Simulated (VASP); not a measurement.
# C in VASP: single point with PBEsol+D4

Aim: the single point of C with PBEsol+D4.

All numbers are computed with VASP 6.6.1; they aren't measurements. Logs are shortened: lines on timing, memory, paths and dates and some standing lists are left out, and cuts for length are marked.

## Step 1: The cell of the first run

The cell holds a slab with vacuum, 6 atoms: a = 4.175 Å, b = 4.175 Å, c = 21.600 Å, α = 90.00°, β = 90.00°, γ = 120.00°.

## Step 2: Single point, PBEsol+D4

The input, INCAR:

```
SYSTEM = C
ALGO = Normal
DIPOL = 0.5 0.5 0.657
EDIFF = 1E-6
ENCUT = 520
GGA = PS
GGA_COMPAT = .FALSE.
IDIPOL = 3
ISIF = 2
ISMEAR = 0
IVDW = 13
LASPH = .TRUE.
LCHARG = .TRUE.
LDIPOL = .TRUE.
LELF = .TRUE.
LREAL = .FALSE.
LVACPOTAV = .TRUE.
LVHAR = .TRUE.
LWAVE = .FALSE.
NBANDS = 21
NELM = 120
NELMDL = -8
PREC = Accurate
SIGMA = 0.04
```

The input, KPOINTS:

```
k-points
0
G
  9 9 1
  0 0 0
```

The input, POSCAR:

```
C
1.0
    4.1753955757      0.0000000000      0.0000000000
   -2.0876977878      3.6159986394      0.0000000000
    0.0000000000      0.0000000000     21.6000000000
C
6
Direct
    0.6666670000      0.6666670000      0.6572928029
    0.3333242475      0.9999530943      0.6572927996
    1.0000388647      0.3333250379      0.6572927875
    0.3333244293      0.3333248011      0.6572928029
    1.0000387570      0.6666673464      0.6572927962
    0.6666669672      0.9999529814      0.6572927907
```

Potentials or basis: VASP PAW PBE potentials, release 64 (C).

Launch:

```console
cat potpaw_PBE.64/C/POTCAR > POTCAR
mpirun -np 1 vasp_std > vasp.out
```

OUTCAR:

```text
SYSTEM = C
   EDIFF = 1E-6
   ENCUT = 520
   GGA = PS
   ISIF = 2
   ISMEAR = 0
   IVDW = 13
   LASPH = .TRUE.
   LREAL = .FALSE.
   NELM = 120
   NELMDL = -8
   PREC = Accurate

 ion  position               nearest neighbor table
   1  0.667  0.667  0.657-   6 1.39   4 1.39   5 1.39
   2  0.333  1.000  0.657-   5 1.39   6 1.39   4 1.39
   3  0.000  0.333  0.657-   4 1.39   5 1.39   6 1.39
   4  0.333  0.333  0.657-   3 1.39   1 1.39   2 1.39
   5  0.000  0.667  0.657-   2 1.39   3 1.39   1 1.39
   6  0.667  1.000  0.657-   1 1.39   2 1.39   3 1.39

  LATTYP: Found a hexagonal cell.
 ALAT       =     4.1753955757
 C/A-ratio  =     5.1731625443

  Lattice vectors:

 A1 = (   4.1753955757,   0.0000000000,   0.0000000000)
 A2 = (  -2.0876977878,   3.6159986394,   0.0000000000)
 A3 = (   0.0000000000,   0.0000000000,  21.6000000000)

Analysis of symmetry for initial positions (statically):
=====================================================================
 Subroutine PRICEL returns:
 Original cell was already a primitive cell.

 Routine SETGRP: Setting up the symmetry group for a
 hexagonal supercell.

 Subroutine GETGRP returns: Found 12 space group operations
 (whereof  1 operations were pure point group operations)
 out of a pool of 24 trial point group operations.

The static configuration has the point symmetry C_1 .
 The point group associated with its full space group is D_3h.

Analysis of symmetry for dynamics (positions and initial velocities):
=====================================================================
 Subroutine PRICEL returns:
 Original cell was already a primitive cell.

 Routine SETGRP: Setting up the symmetry group for a
 hexagonal supercell.

 Subroutine GETGRP returns: Found 12 space group operations
 (whereof  1 operations were pure point group operations)
 out of a pool of 24 trial point group operations.

The dynamic configuration has the point symmetry C_1 .
 The point group associated with its full space group is D_3h.

 Subroutine INISYM returns: Found 12 space group operations
 (whereof  1 operations are pure point group operations),
 and found     1 'primitive' translations

----------------------------------------------------------------------------------------

                                     Primitive cell

  volume of cell :     326.1217

  direct lattice vectors                    reciprocal lattice vectors
     4.175395576  0.000000000  0.000000000     0.239498266  0.138274388  0.000000000
    -2.087697788  3.615998639  0.000000000     0.000000000  0.276548777  0.000000000
     0.000000000  0.000000000 21.600000000     0.000000000  0.000000000  0.046296296

  length of vectors
     4.175395576  4.175395576 21.600000000     0.276548777  0.276548777  0.046296296

  position of ions in fractional coordinates (direct lattice)
     0.666667000  0.666667000  0.657292803
     0.333324248  0.999953094  0.657292800
     0.000038865  0.333325038  0.657292787
     0.333324429  0.333324801  0.657292803
     0.000038757  0.666667346  0.657292796
     0.666666967  0.999952981  0.657292791

  ion indices of the primitive-cell ions
   primitive index   ion index
                 1           1
                 2           2
                 3           3
                 4           4
                 5           5
                 6           6

----------------------------------------------------------------------------------------

 KPOINTS: k-points

Automatic generation of k-mesh.
 Grid dimensions read from file:
 generate k-points for:    9    9    1

 Generating k-lattice:

  Cartesian coordinates                     Fractional coordinates (reciprocal lattice)
     0.026610918  0.015363821  0.000000000     0.111111111  0.000000000  0.000000000
     0.000000000  0.030727642  0.000000000     0.000000000  0.111111111  0.000000000
     0.000000000  0.000000000  0.046296296     0.000000000  0.000000000  1.000000000

  Length of vectors
     0.030727642  0.030727642  0.046296296

  Shift w.r.t. Gamma in fractional coordinates (k-lattice)
     0.000000000  0.000000000  0.000000000

 Subroutine IBZKPT returns following result:
 ===========================================

 Found     12 irreducible k-points:

 Following reciprocal coordinates:
            Coordinates               Weight
  0.000000  0.000000  0.000000      1.000000
  0.111111  0.000000  0.000000      6.000000
  0.222222  0.000000  0.000000      6.000000
  0.333333 -0.000000  0.000000      6.000000
  0.444444  0.000000  0.000000      6.000000
  0.111111  0.111111  0.000000      6.000000
  0.222222  0.111111  0.000000     12.000000
  0.333333  0.111111  0.000000     12.000000
  0.444444  0.111111  0.000000      6.000000
  0.222222  0.222222  0.000000      6.000000
  0.333333  0.222222  0.000000     12.000000
  0.333333  0.333333  0.000000      2.000000
   k-points           NKPTS =     12   k-points in BZ     NKDIM =     12   number of bands    NBANDS=     21
   number of dos      NEDOS =    301   number of ions     NIONS =      6
   total plane-waves  NPLWV = 165888
   dimension x,y,z NGX =    32 NGY =   32 NGZ =  162
   dimension x,y,z NGXF=    64 NGYF=   64 NGZF=  324
   ions per type =               6
   NGX,Y,Z   is equivalent  to a cutoff of  12.74, 12.74, 12.47 a.u.
   NGXF,Y,Z  is equivalent  to a cutoff of  25.48, 25.48, 24.94 a.u.
 SYSTEM =  C
   PREC   = accura    normal or accurate (medium, high low for compatibility)
   ISTART =      0    job   : 0-new  1-cont  2-samecut
   ICHARG =      2    charge: 1-file 2-atom 10-const
   ISPIN  =      1    spin polarized calculation?
   LNONCOLLINEAR =      F non collinear calculations
   LSORBIT =      F    spin-orbit coupling
   LASPH  =      T    aspherical Exc in radial PAW
   ENCUT  =  520.0 eV  38.22 Ry    6.18 a.u.   7.76  7.76 40.16*2*pi/ulx,y,z
   NELM   =    120;   NELMIN=  2; NELMDL= -8     # of ELM steps
   EDIFF  = 0.1E-05   stopping-criterion for ELM
   LREAL  =      F    real-space projection
   EDIFFG = 0.1E-04   stopping-criterion for IOM
   NSW    =      0    number of steps for IOM
   IBRION =     -1    ionic relax: 0-MD 1-quasi-New 2-CG
   NFREE  =      0    steps in history (QN), initial steepest desc. (CG)
   ISIF   =      2    stress and relaxation
   ISYM   =      2    0-nonsym 1-usesym 2-fastsym
   POTIM  = 0.5000    time-step for ionic-motion
   TEBEG  =    0.0;   TEEND  =   0.0 temperature during run
   PSTRESS=    0.0 pullay stress
   NELECT =      24.0000    total number of electrons
   NUPDOWN=      -1.0000    fix difference up-down
   EMIN   =  10.00;   EMAX   =-10.00  energy-range for DOS
   EFERMI =   0.00;   METHOD = LEGACY
   ISMEAR =     0;   SIGMA  =   0.04  broadening in eV -4-tet -1-fermi 0-gaus
   EFERMI_NEDOS =   21; number of points for ismear=-14 and -15
   IALGO  =     38    algorithm
   IMIX   =      4    mixing-type and parameters
     AMIX     =   0.40;   BMIX     =  1.00
     AMIX_MAG =   1.60;   BMIX_MAG =  1.00
  volume/ion in A,a.u.               =      54.35       366.80
  Fermi-wavevector in a.u.,A,eV,Ry     =   0.686044  1.296435  6.403671  0.470657
  Thomas-Fermi vector in A             =   1.766159
   LORBIT       =      0    0 simple, 1 ext, 2 COOP (PROOUT), +10 PAW based schemes
   GGA     = PS    functional components
   LHFCALC =     F    Hartree Fock is set to
   AEXX    =    0.0000 exact exchange contribution
   IVDW    =    13    specifies the selected vdW correction
   LEPSILON=     F    determine dielectric tensor
   LRPA    =     F    only Hartree local field effects (RPA)
 non-spin polarized calculation
 Gauss-broadening in eV      SIGMA  =   0.04
  energy-cutoff  :      520.00
  volume of cell :      326.12
 maximum number of plane-waves:      8832
 NGX is ok and might be reduce to    32
   NGX = 15   NGY = 15   NGZ = 81

 dipolmoment           0.000000      0.000000      0.000013 electrons x Angstroem

 number of electron      24.0000000 magnetization

 dipolmoment           0.000000      0.000000     -0.000004 electrons x Angstroem

 Free energy of the ion-electron system (eV)
  ---------------------------------------------------
  ext. energy  EPLUGINS =         0.00000000
  ---------------------------------------------------
  free energy    TOTEN  =       -57.65917354 eV

  energy without entropy =      -57.65806053  energy(sigma->0) =      -57.65861704

 E-fermi :  -2.7024     XC(G=0):  -2.0272

 val. band max:       -2.7038318764   @ k =   0.0000   0.0000   0.0000
 cond. band min:      -2.7009833383   @ k =   0.0000   0.0000   0.0000
 fundamental gap:      0.0028485381
 Fermi energy:        -2.7024075348

 k-point     1 :       0.0000    0.0000    0.0000
  band No.  band energies     occupation
      1     -22.7371      2.00000
      2     -15.4345      2.00000
      3     -15.4345      2.00000
      4     -15.4325      2.00000
      5     -15.4325      2.00000
      6     -13.8129      2.00000
[... 13 lines left out ...]
     20       4.1169      0.00000
     21       4.6199      0.00000

 k-point     2 :       0.1111    0.0000    0.0000
  band No.  band energies     occupation
      1     -22.6359      2.00000
      2     -16.6066      2.00000
      3     -16.1063      2.00000
      4     -15.3984      2.00000
      5     -14.5973      2.00000
      6     -13.2684      2.00000
[... 13 lines left out ...]
     20       4.2565      0.00000
     21       4.7572      0.00000

 k-point     3 :       0.2222    0.0000    0.0000
  band No.  band energies     occupation
      1     -22.3329      2.00000
      2     -17.9429      2.00000
      3     -16.6125      2.00000
      4     -15.8365      2.00000
      5     -13.6029      2.00000
      6     -12.2923      2.00000
[... 13 lines left out ...]
     20       4.6747      0.00000
     21       5.1697      0.00000
[... 169 lines left out ...]
 k-point    11 :       0.3333    0.2222    0.0000
  band No.  band energies     occupation
      1     -20.8322      2.00000
      2     -19.9457      2.00000
      3     -19.0710      2.00000
      4     -13.9686      2.00000
      5     -12.4508      2.00000
      6     -10.9674      2.00000
[... 13 lines left out ...]
     20       5.0112      0.00000
     21       5.3559      0.00000

 k-point    12 :       0.3333    0.3333    0.0000
  band No.  band energies     occupation
      1     -20.0440      2.00000
      2     -20.0432      2.00000
      3     -20.0418      2.00000
      4     -12.5019      2.00000
      5     -12.5002      2.00000
      6     -12.4994      2.00000
[... 13 lines left out ...]
     20       5.0935      0.00000
     21       5.0936      0.00000

------------------------ aborting loop because EDIFF is reached ----------------------------------------

  DFT-D4 for vdW energy calculation

  Edisp (eV):   -0.30513

  FORCE on cell =-STRESS in cart. coord.  units (eV):
  Direction    XX          YY          ZZ          XY          YZ          ZX
  --------------------------------------------------------------------------------------
  -------------------------------------------------------------------------------------
  Total       8.64656     8.64656    -0.03480     0.00000     0.00000     0.00000
  in kB      42.47900    42.47900    -0.17096     0.00000     0.00000     0.00000
  external pressure =       28.26 kB  Pullay stress =        0.00 kB

 VOLUME and BASIS-vectors are now :
 -----------------------------------------------------------------------------
  energy-cutoff  :      520.00
  volume of cell :      326.12
      direct lattice vectors                 reciprocal lattice vectors
     4.175395576  0.000000000  0.000000000     0.239498266  0.138274388  0.000000000
    -2.087697788  3.615998639  0.000000000     0.000000000  0.276548777  0.000000000
     0.000000000  0.000000000 21.600000000     0.000000000  0.000000000  0.046296296

 POSITION                                       TOTAL-FORCE (eV/Angst)
 -----------------------------------------------------------------------------------
      1.39180      2.41067     14.19752         0.004394     -0.003437     -0.000000
     -0.69584      3.61583     14.19752         0.000779      0.005524      0.000000
     -0.69572      1.20530     14.19752        -0.005174     -0.002087      0.000000
      0.69588      1.20530     14.19752         0.005174     -0.002087      0.000000
     -1.39164      2.41067     14.19752        -0.004394     -0.003437     -0.000000
      0.69600      3.61583     14.19752        -0.000779      0.005524      0.000000
 -----------------------------------------------------------------------------------
    total drift:                               -0.000253      0.000029     -0.000534

  FREE ENERGIE OF THE ION-ELECTRON SYSTEM (eV)
  ---------------------------------------------------
  free  energy   TOTEN  =       -57.9643058084 eV

  energy  without entropy=      -57.9631927956  energy(sigma->0) =      -57.96374930

 vacuum level on the upper side and lower side of the slab         1.429         1.429
```

Wall time 2.1 min (1 thread of Intel Xeon (Emerald Rapids), shared host); peak memory 0.42 GiB.

What came out:

* Free energy: -57.9643 eV
* Largest force: 0.006 eV/Å
* Band gap on the k mesh: zero (filled and empty bands touch)
* Dispersion energy per atom: -0.051 eV

Forces in eV/Å, atoms in the order of the input:
```
C    0.004 -0.003  0.000
C    0.001  0.006  0.000
C   -0.005 -0.002  0.000
C    0.005 -0.002  0.000
C   -0.004 -0.003  0.000
C   -0.001  0.006  0.000
```

Levels at points of the mesh, in eV from the Fermi level:
| k point | band 8 | band 9 | band 10 | band 11 | band 12 | band 13 | band 14 | band 15 | band 16 | band 17 |
| --- | --- | --- | --- | --- | --- | --- | --- | --- | --- | --- |
| (0.00, 0.00, 0.00) | -8.12 | -2.97 | -2.97 | 0.00 | 0.00 | 0.00 | 0.00 | 3.19 | 4.00 | 4.22 |

Caveat: the PAW data sets were made with another functional, which shifts forces and pressure a little.
